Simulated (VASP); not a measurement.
Given:

```
CELL_PARAMETERS angstrom
      0.00000     3.24450     3.24450
      3.24450     0.00000     3.24450
      3.24450     3.24450     0.00000
ATOMIC_POSITIONS crystal
  Sn 0.00000 0.00000 0.00000
  Sn 0.25000 0.25000 0.25000
```

Calculation: revTPSS meta-GGA, VASP's PBE PAW potentials (set 64) (plane waves; VASP). Numerical set-up: 520 eV cut-off, 6×6×6 Γ-centred mesh, Gaussian smearing of 0.050 eV, potentials Sn_d.

Energy and stress use the plane-wave basis of the starting cell.

Question: The ions, cell shape and volume are relaxed. Which structure does the run end with?

Answer: 
```
CELL_PARAMETERS angstrom
      0.00000     3.27481     3.27481
      3.27481     0.00000     3.27481
      3.27481     3.27481     0.00000
ATOMIC_POSITIONS crystal
  Sn 0.00000 0.00000 0.00000
  Sn 0.25000 0.25000 0.25000
```
Space group Fd-3m (227), at a tolerance of 0.03 Å.

Question: How do energy and volume change from the first to the last step?

Answer: The energy (σ→0) changes by -3.6 meV/atom and the volume by +2.8 %, in 3 ionic steps.

The compound is Sn in the diamond structure, grey tin, stable below 13 °C. This run relaxes it. Symmetry was kept, so distortions that lower it aren't found.
